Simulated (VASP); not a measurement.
Method: optB86b-vdW, VASP's PBE PAW potentials (set 64) (plane waves; VASP 6.6.1).

The input files of a VASP run:

### KPOINTS
```
Automatic mesh
0
Gamma
7 7 7
0 0 0
```

### POSCAR
```
Cu3Au
1
    3.7528642016     0.0000000000     0.0000000000
    0.0000000000     3.7528642016    -0.0000000000
   -0.0000000000     0.0000000000     3.7528642016
Cu Au
3 1
Direct
  0.0000000000   0.5000000000   0.5000000000
  0.5000000000   0.0000000000   0.5000000000
  0.5000000000   0.5000000000   0.0000000000
  0.0000000000   0.0000000000   0.0000000000
```

### INCAR
```
SYSTEM = Cu3Au
PREC = Accurate
ENCUT = 520
EDIFF = 1E-6
NELM = 100
ALGO = Normal
LREAL = .FALSE.
LASPH = .TRUE.
ISMEAR = 1
SIGMA = 0.1
GGA = MK
PARAM1 = 0.1234
PARAM2 = 1.0
LUSE_VDW = .TRUE.
AGGAC = 0.0
LMAXMIX = 6
LWAVE = .FALSE.
LCHARG = .FALSE.
IBRION = 2
ISIF = 3
NSW = 60
EDIFFG = -0.02
```

POTCAR, in this order: Cu Au (PBE.64 set). Program: vasp_std.

**Question.** What will the output report for the number of irreducible k-points (NKPTS), largest plane-wave count, number of space-group operations, FFT grid (NGX, NGY, NGZ)?

**Answer.** 
```
Property                                      Result
--------------------------------------  ------------
number of irreducible k-points (NKPTS)            20
largest plane-wave count                        1439
number of space-group operations                  48
FFT grid (NGX, NGY, NGZ)                28 × 28 × 28
```

The compound is Cu3Au in the L1_2 structure. This run relaxes it. Symmetry was kept, so distortions that lower it aren't found. The start is the result of an earlier pass.
